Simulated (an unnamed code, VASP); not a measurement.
# AlGaO3: VASP beside the unnamed code

One calculation is typed for both programs; each brings its own data sets. How far apart do they land? The cell is generated by rule, not measured, and may not be a known phase. The cell is taken from a series of runs on this material, whose earlier steps may have relaxed, scaled, displaced or heated it; both programs get it as it stands.

Main program and level: unnamed code; plane waves, with VASP 6.6.1 beside it; LDA.

### 1. The structure

It takes space group R32 (No. 155, trigonal). The conventional cell has a = 4.843 Å, b = 4.843 Å, c = 13.094 Å, α = 90.00°, β = 90.00°, γ = 120.00°. Nearest to O lie 2 Al at 1.86 Å and 2 Ga at 2.05 Å. Nearest to O lie 2 Ga at 1.90 Å and 2 Al at 1.96 Å. Nearest to Al lie 6 O at 1.86 to 1.96 Å. Nearest to Ga lie 6 O at 1.90 to 2.05 Å. Farther neighbours and most contacts between anions are not listed.

### 2. VASP: relaxation of cell and atoms, LDA, pair 1

The relaxed volume is the usual yardstick between codes: in a stiff, nearly cubic crystal its relative difference is about their pressure difference at one cell divided by the bulk modulus.

Lines of VASP's logs that name or quote its potential files are left out.

Input file INCAR:

```
SYSTEM = AlGaO3
PREC = Accurate
ENCUT = 600
EDIFF = 1E-07
NELM = 120
ISMEAR = 0
SIGMA = 0.01
LREAL = .FALSE.
ALGO = Normal
GGA = CA
NBANDS = 44
LORBIT = 11
LWAVE = .FALSE.
LCHARG = .FALSE.
ISIF = 3
IBRION = 2
NSW = 80
EDIFFG = -0.005
LASPH = .TRUE.
GGA_COMPAT = .FALSE.
NELMIN = 4
EFERMI = MIDGAP
KPAR = 2
```

Input file POSCAR:

```
AlGaO3
1.0
    2.4215500000      1.3980830000      4.3647920000
   -2.4215500000      1.3980830000      4.3647920000
    0.0000000000     -2.7961650000      4.3647920000
O Al Ga
6 2 2
Direct
    0.5658536590      0.9341462814      0.2500000596
    0.2499999024      0.5658537977      0.9341462999
    0.9341463492      0.2499998315      0.5658538193
    0.4561197512      0.0438800700      0.7500001788
    0.7500000461      0.4561196802      0.0438802737
    0.0438800537      0.7500001008      0.4561198456
    0.6469140637      0.6469140637      0.6469142951
    0.8530859102      0.8530859102      0.8530862153
    0.3545830245      0.3545830245      0.3545831513
    0.1454169159      0.1454169159      0.1454169679
```

Input file KPOINTS:

```
Automatic mesh
0
Gamma
6 6 6
0 0 0
```

The projector-augmented-wave data sets are O, Al and Ga_d (LDA family, release 64).

Run with:

```
> mpirun -np 2 vasp_std
```

Numbers of over 12 decimals in the logs are rounded to 6 here.

The log of the run:

```text
[banner, memory and clock lines left out]
running    2 mpi-ranks, on    1 nodes
 distrk:  each k-point on    1 cores,    2 groups
 distr:  one band on    1 cores,    1 groups

 POSCAR found type information on POSCAR O AlGa
 POSCAR found :  3 types and      10 ions
 LDA part: xc-table for (Slater(with rela. corr.)+CA(PZ))
 , standard interpolation
 POSCAR, INCAR and KPOINTS ok, starting setup
 FFT: planning ... GRIDC
 FFT: planning ... GRID_SOFT
 FFT: planning ... GRID
 WAVECAR not read
 entering main loop
       N       E                     dE             d eps       ncg     rms          rms(c)
DAV:   1     0.859321260181E+03    0.85932E+03   -0.35038E+04  3288   0.266E+03
DAV:   2     0.669313364040E+02   -0.79239E+03   -0.73783E+03  3136   0.707E+02
DAV:   3    -0.755821885170E+02   -0.14251E+03   -0.13974E+03  3060   0.220E+02
DAV:   4    -0.841645279159E+02   -0.85823E+01   -0.84980E+01  3588   0.582E+01
DAV:   5    -0.844123641686E+02   -0.24784E+00   -0.24712E+00  3628   0.988E+00    0.173E+01
DAV:   6    -0.756965232911E+02    0.87158E+01   -0.28974E+01  4812   0.654E+01    0.511E+00
DAV:   7    -0.757109432455E+02   -0.14420E-01   -0.26213E+00  3296   0.905E+00    0.327E+00
DAV:   8    -0.756104028032E+02    0.10054E+00   -0.40715E-01  3728   0.443E+00    0.889E-01
DAV:   9    -0.755913652168E+02    0.19038E-01   -0.79765E-02  4320   0.294E+00    0.191E-01
DAV:  10    -0.755916517025E+02   -0.28649E-03   -0.85648E-03  3272   0.509E-01    0.995E-02
DAV:  11    -0.755916628762E+02   -0.11174E-04   -0.41576E-04  3864   0.132E-01    0.548E-02
DAV:  12    -0.755916414306E+02    0.21446E-04   -0.77781E-05  3892   0.645E-02    0.272E-02
DAV:  13    -0.755916377022E+02    0.37284E-05   -0.16606E-05  3584   0.304E-02    0.102E-02
DAV:  14    -0.755916357594E+02    0.19428E-05   -0.94758E-06  4236   0.316E-02    0.211E-03
DAV:  15    -0.755916358610E+02   -0.10162E-06   -0.17544E-06  3448   0.840E-03    0.150E-03
DAV:  16    -0.755916358419E+02    0.19153E-07   -0.76875E-08  1796   0.300E-03
   1 F= -.75591636E+02 E0= -.75591636E+02  d E =-.755916E+02
[...]
2 F= -.75591928E+02 E0= -.75591928E+02  d E =-.292085E-03
[...]
3 F= -.75593415E+02 E0= -.75593415E+02  d E =-.177919E-02
[...]
4 F= -.75593457E+02 E0= -.75593457E+02  d E =-.415357E-04
 trial-energy change:   -0.000042  1 .order   -0.000042   -0.000101    0.000018
 step:   0.7698(harm=  0.7698)  dis= 0.00090  next Energy=   -75.593458 (dE=-0.430E-04)
 bond charge predicted
       N       E                     dE             d eps       ncg     rms          rms(c)
DAV:   1    -0.755934579778E+02   -0.13961E-05   -0.50879E-04  2880   0.128E-01    0.793E-03
DAV:   2    -0.755934581140E+02   -0.13621E-06   -0.16377E-05  3776   0.303E-02    0.349E-03
DAV:   3    -0.755934578781E+02    0.23590E-06   -0.90147E-07  3952   0.986E-03    0.146E-03
DAV:   4    -0.755934578434E+02    0.34690E-07   -0.19379E-07  2164   0.375E-03
   5 F= -.75593458E+02 E0= -.75593458E+02  d E =-.428159E-04
 curvature:  -0.39 expect dE=-0.124E-05 dE for cont linesearch -0.223E-07
 trial: gam=-0.00732 g(F)=  0.192E-05 g(S)=  0.123E-05 ort = 0.255E-05 (trialstep = 0.877E+00)
 search vector abs. value=  0.312E-05
 reached required accuracy - stopping structural energy minimisation
```

Hardware: 2 MPI ranks of Intel Xeon Platinum 8559C (Emerald Rapids), shared host.

OUTCAR, selected parts (step 2):

```text
ion  position               nearest neighbor table
   1  0.566  0.934  0.250-   8 1.86   7 1.86  10 2.05   9 2.05
   2  0.250  0.566  0.934-   8 1.86   7 1.86   9 2.05  10 2.05
   3  0.934  0.250  0.566-   8 1.86   7 1.86  10 2.05   9 2.05
   4  0.456  0.044  0.750-  10 1.90   9 1.90   7 1.96   8 1.96
   5  0.750  0.456  0.044-  10 1.90   9 1.90   7 1.96   8 1.96
   6  0.044  0.750  0.456-  10 1.90   9 1.90   7 1.96   8 1.96
   7  0.647  0.647  0.647-   2 1.86   1 1.86   3 1.86   4 1.96   5 1.96   6 1.96   8 2.70   9 2.85
                             9 2.85   9 2.85   8 3.25   8 3.25   8 3.25
   8  0.853  0.853  0.853-   2 1.86   1 1.86   3 1.86   4 1.96   5 1.96   6 1.96   7 2.70  10 2.85
                            10 2.85  10 2.85   7 3.25   7 3.25   7 3.25
   9  0.355  0.355  0.355-   5 1.90   4 1.90   6 1.90   1 2.05   3 2.05   2 2.05  10 2.74   7 2.85
                             7 2.85   7 2.85
  10  0.145  0.145  0.145-   5 1.90   4 1.90   6 1.90   1 2.05   3 2.05   2 2.05   9 2.74   8 2.85
                             8 2.85   8 2.85

  LATTYP: Found a trigonal (rhomboedric) cell.
 ALAT       =     5.1836232194
 COS(alpha) =     0.5635343248

 Subroutine GETGRP returns: Found  6 space group operations
 (whereof  3 operations were pure point group operations)

The static configuration has the point symmetry C_3 .
 The point group associated with its full space group is D_3 .

 Found     32 irreducible k-points:

   k-points           NKPTS =     32   k-points in BZ     NKDIM =     32   number of bands    NBANDS=     44

   dimension x,y,z NGX =    42 NGY =   42 NGZ =   42
   dimension x,y,z NGXF=    84 NGYF=   84 NGZF=   84

   ENCUT  =  600.0 eV  44.10 Ry    6.64 a.u.  10.35 10.35 10.35*2*pi/ulx,y,z

   NELECT =      68.0000    total number of electrons

 k-points in reciprocal lattice and weights: Automatic mesh
   0.00000000  0.00000000  0.00000000       0.005
   0.16666667  0.00000000  0.00000000       0.028
   0.33333333  0.00000000  0.00000000       0.028
   0.50000000  0.00000000  0.00000000       0.014
   0.16666667  0.16666667  0.00000000       0.028
   0.33333333  0.16666667  0.00000000       0.056
   0.50000000  0.16666667  0.00000000       0.056
  -0.33333333  0.16666667 -0.00000000       0.056
  -0.16666667  0.16666667  0.00000000       0.028
[...]
-0.33333333  0.50000000  0.33333333       0.028
   0.50000000  0.50000000  0.50000000       0.005

 average (electrostatic) potential at core
       1 -68.9196       2 -68.9196       3 -68.9196       4 -69.1839       5 -69.1839
       6 -69.1839       7 -70.3335       8 -70.3336       9 -63.6706      10 -63.6707

 E-fermi :   7.4304

 k-point     1 :       0.0000    0.0000    0.0000
  band No.  band energies     occupation
    ...
     30       4.8009      2.00000
     31       4.8009      2.00000
     32       5.0323      2.00000
     33       5.1073      2.00000
     34       5.1073      2.00000
     35       9.5988      0.00000
     36      12.9474      0.00000
     37      13.2043      0.00000
     38      15.9903      0.00000
     39      15.9903      0.00000
    ...

 k-point     2 :       0.1667    0.0000    0.0000
  band No.  band energies     occupation
    ...
     30       4.3504      2.00000
     31       4.5296      2.00000
     32       4.8512      2.00000
     33       5.1149      2.00000
     34       5.1924      2.00000
     35      10.2698      0.00000
     36      12.7606      0.00000
     37      13.7306      0.00000
     38      15.1943      0.00000
     39      15.5122      0.00000
    ...

 k-point     3 :       0.3333    0.0000    0.0000
  band No.  band energies     occupation
    ...
     30       4.0234      2.00000
     31       4.4015      2.00000
     32       4.6234      2.00000
     33       5.0509      2.00000
     34       5.1511      2.00000
     35      11.4670      0.00000
     36      12.3935      0.00000
     37      14.2668      0.00000
     38      14.7046      0.00000
     39      15.0611      0.00000
    ...

  Total       -0.0046464     -0.0046464     -0.0145816      0.0000000     -0.0000000      0.0000000
  in kB       -0.0835867     -0.0835867     -0.2623158      0.0000000     -0.0000000      0.0000000
  external PRESSURE =      -0.1431631 kB  Pullay stress =       0.0000000 kB

  energy-cutoff  :      600.00
  volume of cell :       89.06
      direct lattice vectors                 reciprocal lattice vectors
     2.425681297  1.400468207  4.369515707     0.206127656  0.119007847  0.076286096
    -2.425681297  1.400468207  4.369515707    -0.206127656  0.119007847  0.076286096
     0.000000000 -2.800935412  4.369515706     0.000000000 -0.238015694  0.076286123

 POSITION                                       TOTAL-FORCE (eV/Angst)
 -----------------------------------------------------------------------------------
     -0.89201      1.40047      7.64665         0.000884      0.000000      0.000000
     -0.76683     -1.47274      7.64665        -0.000442      0.000766      0.000000
      1.65885      0.07227      7.64665        -0.000442     -0.000766     -0.000000
      1.00263     -1.40047      5.46189        -0.000840     -0.000000     -0.000000
      0.71153      1.56853      5.46189         0.000420     -0.000728     -0.000000
     -1.71415     -0.16807      5.46189         0.000420      0.000728      0.000000
      0.00000      0.00000      8.48047         0.000000     -0.000000     -0.000873
      0.00000      0.00000     11.18235         0.000000      0.000000      0.000873
      0.00000      0.00000      4.64773         0.000000      0.000000      0.004112
      0.00000      0.00000      1.90654         0.000000     -0.000000     -0.004112
 -----------------------------------------------------------------------------------
    total drift:                               -0.000104      0.000431      0.004868

  FREE ENERGIE OF THE ION-ELECTRON SYSTEM (eV)
  ---------------------------------------------------
  free  energy   TOTEN  =       -75.5934578434 eV

  energy  without entropy=      -75.5934578434  energy(sigma->0) =      -75.59345784

 reached required accuracy - stopping structural energy minimisation

 total charge
# of ion       s       p       d       tot
------------------------------------------
    1        1.537   3.574   0.000   5.111
    2        1.537   3.574   0.000   5.111
    3        1.537   3.574   0.000   5.111
    4        1.538   3.575   0.000   5.113
    5        1.538   3.575   0.000   5.113
    6        1.538   3.575   0.000   5.113
    7        0.319   0.412   0.000   0.731
    8        0.319   0.412   0.000   0.731
    9        0.685   0.794  10.294  11.774
   10        0.685   0.794  10.294  11.774
--------------------------------------------------
tot         11.235  23.858  20.588  55.682

[... 3 further parts left out ...]
```

The run keeps the 6 symmetry operations of its start, so it cannot find a distortion of lower symmetry.

(Continued in part 2 of 3.)

[Lines on the potential files, build, host, timing and source positions are cut from VASP's logs without a mark.]

[Logs are printed without paths, hosts, clocks, repeated set-up lines and the standing remarks that a program may print on its own settings, such as how far it seeks lower states.]

[Hosts, paths, dates, database ids (printed as entryN), source tags and the programs' standing remarks are cut or masked in the printed files.]

[VASP runs that did not converge can be left out without a line of their own.]
